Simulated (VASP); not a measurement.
A convergence study with VASP on TiAl3 (space group I4/mmm): one setting is varied, all else stays as given below, so the limit is that of these other settings.

```
CELL_PARAMETERS angstrom
     -1.91111     1.91111     4.28067
      1.91111    -1.91111     4.28067
      1.91111     1.91111    -4.28067
ATOMIC_POSITIONS crystal
  Ti 0.00000 0.00000 0.00000
  Al 0.50000 0.50000 0.00000
  Al 0.75000 0.25000 0.50000
  Al 0.25000 0.75000 0.50000
```

Level of theory: PBE GGA, VASP's PBE PAW potentials (set 64) (plane waves; VASP 6.6.1). The tightest run used: 550 eV cut-off, 17×17×17 Monkhorst-Pack mesh, first-order Methfessel-Paxton smearing of 0.10 eV, potentials Ti_sv Al.

Question: The settings run are 1×1×1 mesh; 2×2×2 mesh; 3×3×3 mesh; 4×4×4 mesh; 5×5×5 mesh; 6×6×6 mesh; 7×7×7 mesh; 8×8×8 mesh; 9×9×9 mesh; 10×10×10 mesh; 11×11×11 mesh; 12×12×12 mesh; 13×13×13 mesh; 14×14×14 mesh; 15×15×15 mesh; 16×16×16 mesh; 17×17×17 mesh. From which on does the stress (every component) stay within 0.5 GPa of the tightest run?

Answer: From 4×4×4 mesh on: it is off by 0.16 there and by no more than 0.5 in any finer run, while 3×3×3 mesh is off by 1.16.
```json
[
 {"setting": "1×1×1 mesh", "E (eV/atom)": "-3.3235", "pressure (GPa)": "0.89", "irreducible k-points": "1", "difference judged (GPa)": "20.73"},
 {"setting": "2×2×2 mesh", "E (eV/atom)": "-4.9515", "pressure (GPa)": "2.82", "irreducible k-points": "3", "difference judged (GPa)": "7.48"},
 {"setting": "3×3×3 mesh", "E (eV/atom)": "-5.1209", "pressure (GPa)": "1.98", "irreducible k-points": "6", "difference judged (GPa)": "1.16"},
 {"setting": "4×4×4 mesh", "E (eV/atom)": "-5.1691", "pressure (GPa)": "1.96", "irreducible k-points": "11", "difference judged (GPa)": "0.16"},
 {"setting": "5×5×5 mesh", "E (eV/atom)": "-5.1616", "pressure (GPa)": "2.06", "irreducible k-points": "18", "difference judged (GPa)": "0.46"},
 {"setting": "6×6×6 mesh", "E (eV/atom)": "-5.1676", "pressure (GPa)": "2.01", "irreducible k-points": "28", "difference judged (GPa)": "0.23"},
 {"setting": "7×7×7 mesh", "E (eV/atom)": "-5.1638", "pressure (GPa)": "2.04", "irreducible k-points": "40", "difference judged (GPa)": "0.27"},
 {"setting": "8×8×8 mesh", "E (eV/atom)": "-5.1633", "pressure (GPa)": "2.08", "irreducible k-points": "56", "difference judged (GPa)": "0.27"},
 {"setting": "9×9×9 mesh", "E (eV/atom)": "-5.1631", "pressure (GPa)": "2.08", "irreducible k-points": "75", "difference judged (GPa)": "0.09"},
 {"setting": "10×10×10 mesh", "E (eV/atom)": "-5.1627", "pressure (GPa)": "2.06", "irreducible k-points": "99", "difference judged (GPa)": "0.04"},
 {"setting": "11×11×11 mesh", "E (eV/atom)": "-5.1636", "pressure (GPa)": "2.05", "irreducible k-points": "126", "difference judged (GPa)": "0.16"},
 {"setting": "12×12×12 mesh", "E (eV/atom)": "-5.1633", "pressure (GPa)": "2.06", "irreducible k-points": "159", "difference judged (GPa)": "0.04"},
 {"setting": "13×13×13 mesh", "E (eV/atom)": "-5.1640", "pressure (GPa)": "2.06", "irreducible k-points": "196", "difference judged (GPa)": "0.05"},
 {"setting": "14×14×14 mesh", "E (eV/atom)": "-5.1634", "pressure (GPa)": "2.07", "irreducible k-points": "240", "difference judged (GPa)": "0.05"},
 {"setting": "15×15×15 mesh", "E (eV/atom)": "-5.1634", "pressure (GPa)": "2.06", "irreducible k-points": "288", "difference judged (GPa)": "0.05"},
 {"setting": "16×16×16 mesh", "E (eV/atom)": "-5.1632", "pressure (GPa)": "2.07", "irreducible k-points": "344", "difference judged (GPa)": "0.08"},
 {"setting": "17×17×17 mesh", "E (eV/atom)": "-5.1633", "pressure (GPa)": "2.06", "irreducible k-points": "405", "difference judged (GPa)": "0.00"}
]
```

VASP warned of too few bands at 1×1×1 mesh.

The structure comes from a computed database's TiAl3 entry (I4/mmm); how it stands against other phases isn't given here. The cell was not relaxed at this level. The electron count is odd and the run is not spin-polarised, which forces a metal.
